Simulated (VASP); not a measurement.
# NiSe2 (R3m) in VASP: further runs, part 2 of 2

VASP 6.6.1. The steps go on from the part before.

## (3) Single point, r2SCAN

File POSCAR:

```
NiSe2
1.0
    1.7376014850      1.0032046851      5.4279635539
   -1.7376014850      1.0032046851      5.4279635539
    0.0000000000     -2.0064093702      5.4279635539
Ni Se
1 2
Direct
   -0.0002246007     -0.0002246007     -0.0002246007
    0.4139709033      0.4139709033      0.4139709033
    0.2529203640      0.2529203640      0.2529203640
```

File INCAR.step1:

```
SYSTEM = NiSe2
  ALGO = Normal
  EDIFF = 1E-5
  ENCUT = 660
  GGA = PE
  GGA_COMPAT = .FALSE.
  ISMEAR = -1
  LASPH = .TRUE.
  LCHARG = .FALSE.
  LREAL = .FALSE.
  LWAVE = .TRUE.
  NBANDS = 18
  NELM = 120
  PREC = Accurate
  SIGMA = 0.02
```

File INCAR.step2:

```
SYSTEM = NiSe2
  ALGO = Normal
  EDIFF = 1E-6
  ENCUT = 660
  GGA_COMPAT = .FALSE.
  ISIF = 2
  ISMEAR = -1
  ISTART = 1
  LASPH = .TRUE.
  LCHARG = .TRUE.
  LELF = .TRUE.
  LMIXTAU = .TRUE.
  LREAL = .FALSE.
  LVHAR = .TRUE.
  LWAVE = .FALSE.
  METAGGA = R2SCAN
  NBANDS = 18
  NELM = 120
  PREC = Accurate
  SIGMA = 0.02
```

File KPOINTS:

```
k-points
0
G
  6 6 6
  0 0 0
```

Potentials or basis: VASP PAW PBE potentials, release 64 (Ni, Se).

Launch:

```sh
cat potpaw_PBE.64/Ni/POTCAR potpaw_PBE.64/Se/POTCAR > POTCAR
cp INCAR.step1 INCAR
mpirun -np 1 vasp_std > vasp.out
cp INCAR.step2 INCAR
mpirun -np 1 vasp_std > vasp.out
```

OUTCAR:

```text
SYSTEM = NiSe2
   EDIFF = 1E-6
   ENCUT = 660
   ISIF = 2
   ISMEAR = -1
   ISTART = 1
   LASPH = .TRUE.
   LREAL = .FALSE.
   METAGGA = R2SCAN
   NELM = 120
   PREC = Accurate

 ion  position               nearest neighbor table
   1  1.000  1.000  1.000-   3 2.39   3 2.39   3 2.39   2 2.40   2 2.40   2 2.40
   2  0.414  0.414  0.414-   1 2.40   1 2.40   1 2.40   3 2.62
   3  0.253  0.253  0.253-   1 2.39   1 2.39   1 2.39   2 2.62

  LATTYP: Found a trigonal (rhomboedric) cell.
 ALAT       =     5.7869220578
 COS(alpha) =     0.8196836583

  Lattice vectors:

 A1 = (   1.7376014850,   1.0032046851,   5.4279635539)
 A2 = (  -1.7376014850,   1.0032046851,   5.4279635539)
 A3 = (   0.0000000000,  -2.0064093702,   5.4279635539)

Analysis of symmetry for initial positions (statically):
=====================================================================
 Subroutine PRICEL returns:
 Original cell was already a primitive cell.

 Routine SETGRP: Setting up the symmetry group for a
 trigonal (rhombohedral) supercell.

 Subroutine GETGRP returns: Found  6 space group operations
 (whereof  6 operations were pure point group operations)
 out of a pool of 12 trial point group operations.

The static configuration has the point symmetry C_3v.

Analysis of symmetry for dynamics (positions and initial velocities):
=====================================================================
 Subroutine PRICEL returns:
 Original cell was already a primitive cell.

 Routine SETGRP: Setting up the symmetry group for a
 trigonal (rhombohedral) supercell.

 Subroutine GETGRP returns: Found  6 space group operations
 (whereof  6 operations were pure point group operations)
 out of a pool of 12 trial point group operations.

The dynamic configuration has the point symmetry C_3v.

 Subroutine INISYM returns: Found  6 space group operations
 (whereof  6 operations are pure point group operations),
 and found     1 'primitive' translations

----------------------------------------------------------------------------------------
[... 115 lines left out ...]
     AMIX_MAG =   1.60;   BMIX_MAG =  1.00
  volume/ion in A,a.u.               =      18.92       127.70
  Fermi-wavevector in a.u.,A,eV,Ry     =   1.193548  2.255478 19.382260  1.424556
  Thomas-Fermi vector in A             =   2.329559
   LORBIT       =      0    0 simple, 1 ext, 2 COOP (PROOUT), +10 PAW based schemes
   METAGGA = R2SCAN    functional components
   LHFCALC =     F    Hartree Fock is set to
   AEXX    =    0.0000 exact exchange contribution
   IVDW    =     0    specifies the selected vdW correction
   LEPSILON=     F    determine dielectric tensor
   LRPA    =     F    only Hartree local field effects (RPA)
 non-spin polarized calculation
  energy-cutoff  :      660.00
  volume of cell :       56.77
 maximum number of plane-waves:      2224
   NGX = 25   NGY = 25   NGZ = 25

 number of electron      22.0000003 magnetization

 Free energy of the ion-electron system (eV)
  ---------------------------------------------------
  ext. energy  EPLUGINS =         0.00000000
  ---------------------------------------------------
  free energy    TOTEN  =       -40.99903148 eV

  energy without entropy =      -40.99690964  energy(sigma->0) =      -40.99797056

 E-fermi :   5.5338     XC(G=0): -10.9532

 val. band max:        5.4256563462   @ k =   0.1667   0.1667  -0.0000
 cond. band min:       5.5668833297   @ k =   0.5000   0.3333   0.3333
 fundamental gap:      0.1412269834
 Fermi energy:         5.5338113346

 k-point     1 :       0.0000    0.0000    0.0000
  band No.  band energies     occupation
      1     -11.1040      2.00000
      2      -8.1011      2.00000
      3      -1.8913      2.00000
      4       1.6059      2.00000
      5       1.6059      2.00000
      6       2.4211      2.00000
[... 481 lines left out ...]
      5       0.9657      2.00000
      6       1.1469      2.00000
[... 10 lines left out ...]
     17      14.7078      0.00000
     18      15.5727      0.00000

 [... further k-points ...]

------------------------ aborting loop because EDIFF is reached ----------------------------------------

  FORCE on cell =-STRESS in cart. coord.  units (eV):
  Direction    XX          YY          ZZ          XY          YZ          ZX
  --------------------------------------------------------------------------------------
  -------------------------------------------------------------------------------------
  Total        0.7921446      0.7921446     -0.2220450      0.0000000      0.0000000      0.0000000
  in kB       22.3556413     22.3556413     -6.2664789      0.0000000      0.0000000      0.0000000
  external PRESSURE =      12.8149346 kB  Pullay stress =       0.0000000 kB

 VOLUME and BASIS-vectors are now :
 -----------------------------------------------------------------------------
  energy-cutoff  :      660.00
  volume of cell :       56.77
      direct lattice vectors                 reciprocal lattice vectors
     1.737601485  1.003204685  5.427963554     0.287752977  0.166134259  0.061410385
    -1.737601485  1.003204685  5.427963554    -0.287752977  0.166134259  0.061410385
     0.000000000 -2.006409370  5.427963554     0.000000000 -0.332268517  0.061410385

 POSITION                                       TOTAL-FORCE (eV/Angst)
 -----------------------------------------------------------------------------------
      0.00000      0.00000     16.28023         0.000000      0.000000      0.015976
      0.00000      0.00000      6.74106         0.000000      0.000000     -0.216776
      0.00000      0.00000      4.11853         0.000000     -0.000000      0.200800
 -----------------------------------------------------------------------------------
    total drift:                                0.000000     -0.000000      0.001299

  FREE ENERGIE OF THE ION-ELECTRON SYSTEM (eV)
  ---------------------------------------------------
  free  energy   TOTEN  =       -40.9990314827 eV

  energy  without entropy=      -40.9969096427  energy(sigma->0) =      -40.99797056
```

OSZICAR.step1:

```text
N       E                     dE             d eps       ncg     rms          rms(c)
DAV:   1     0.141810025157E+03    0.14181E+03   -0.11192E+04  1152   0.144E+03
DAV:   2    -0.170659402422E+01   -0.14352E+03   -0.13678E+03  1212   0.278E+02
DAV:   3    -0.138168874512E+02   -0.12110E+02   -0.11826E+02  1424   0.861E+01
DAV:   4    -0.140662209550E+02   -0.24933E+00   -0.24808E+00  1390   0.117E+01
DAV:   5    -0.140701358850E+02   -0.39149E-02   -0.39144E-02  1562   0.158E+00    0.139E+01
DAV:   6    -0.192743072594E+02   -0.52042E+01   -0.40159E+01  1236   0.121E+02    0.243E+01
DAV:   7    -0.131180092288E+02    0.61563E+01   -0.85701E+00  1428   0.774E+01    0.593E+00
DAV:   8    -0.128890009408E+02    0.22901E+00   -0.32313E+00  1560   0.314E+01    0.369E+00
DAV:   9    -0.128228933879E+02    0.66108E-01   -0.65422E-01  1528   0.111E+01    0.465E-01
DAV:  10    -0.128222639866E+02    0.62940E-03   -0.16668E-02  1280   0.900E-01    0.299E-01
DAV:  11    -0.128215194688E+02    0.74452E-03   -0.28320E-03  1636   0.384E-01    0.961E-02
DAV:  12    -0.128215192109E+02    0.25785E-06   -0.26388E-04  1248   0.136E-01    0.709E-02
DAV:  13    -0.128214837466E+02    0.35464E-04   -0.64297E-05  1350   0.126E-01    0.252E-02
DAV:  14    -0.128214809410E+02    0.28056E-05   -0.21603E-05   868   0.544E-02
   1 F= -.12821481E+02 E0= -.12819070E+02  d E =-.482140E-02
```

Wall time 7.1 min (1 thread of Intel Xeon (Emerald Rapids), shared host); peak memory 0.38 GiB.

Results:

```yaml
Free_energy: -40.9990 eV
Pressure: 1.3 GPa
Largest_force: 0.217 eV/Å
Band_gap_on_the_k_mesh: zero (bands 11 and 12 overlap by 1.31 eV)
```

Forces in eV/Å, atoms in the order of the input:
```
Ni   0.000  0.000  0.016
Se   0.000  0.000 -0.217
Se   0.000  0.000  0.201
```

Caveat: the PAW data sets were made with another functional, which shifts forces and pressure a little; the run has no spin polarisation.

The gap in the log of VASP goes by the Fermi energy; the results here count the filled bands.